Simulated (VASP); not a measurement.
Input:

```
CELL_PARAMETERS angstrom
     -2.87762     2.87762     2.87762
      2.87762    -2.87762     2.87762
      2.87762     2.87762    -2.87762
ATOMIC_POSITIONS crystal
  Cs 0.00000 0.00000 0.00000
```

The numbers are results of LDA (Ceperley-Alder, Perdew-Zunger), VASP's LDA PAW potentials (set 64) (plane waves; VASP), not measurements. Settings: 500 eV cut-off, 9×9×9 Γ-centred mesh, first-order Methfessel-Paxton smearing of 0.10 eV, potentials Cs_sv.

Energy and stress use the plane-wave basis of the starting cell.

Task: The ions, cell shape and volume at an external pressure of 5.0 GPa are relaxed. Which structure does the run end with?

Result: 
```
CELL_PARAMETERS angstrom
     -2.20907     2.20907     2.20907
      2.20907    -2.20907     2.20907
      2.20907     2.20907    -2.20907
ATOMIC_POSITIONS crystal
  Cs 0.00000 0.00000 0.00000
```
Space group Im-3m (229), at a tolerance of 0.03 Å.

Task: How do energy and volume change from the first to the last step?

Result: The energy (σ→0) changes by +515.3 meV/atom and the volume by -54.8 %, in 8 ionic steps.

| step | E(σ→0) (eV) | max force (eV/Å) | pressure (GPa) | volume (Å³) |
|---|---|---|---|---|
| 1 | -0.9933 | 0.000 | 0.01 | 95.32 |
| 2 | -0.8085 | 0.000 | 2.18 | 59.94 |
| 3 | -0.6415 | 0.000 | 3.34 | 49.75 |
| 4 | -0.0993 | 0.000 | 8.12 | 32.98 |
| 5 | -0.4319 | 0.000 | 5.70 | 41.73 |
| 6 | -0.4972 | 0.000 | 4.88 | 43.74 |
| 7 | -0.4731 | 0.000 | 5.08 | 42.97 |
| 8 | -0.4779 | 0.000 | 5.04 | 43.12 |

The compound is Cs in the bcc structure. This run relaxes it under an external pressure of 5 GPa. Symmetry was kept, so distortions that lower it aren't found. Real caesium has already left bcc for other structures at this pressure, so the result is compressed bcc Cs, not the stable phase.
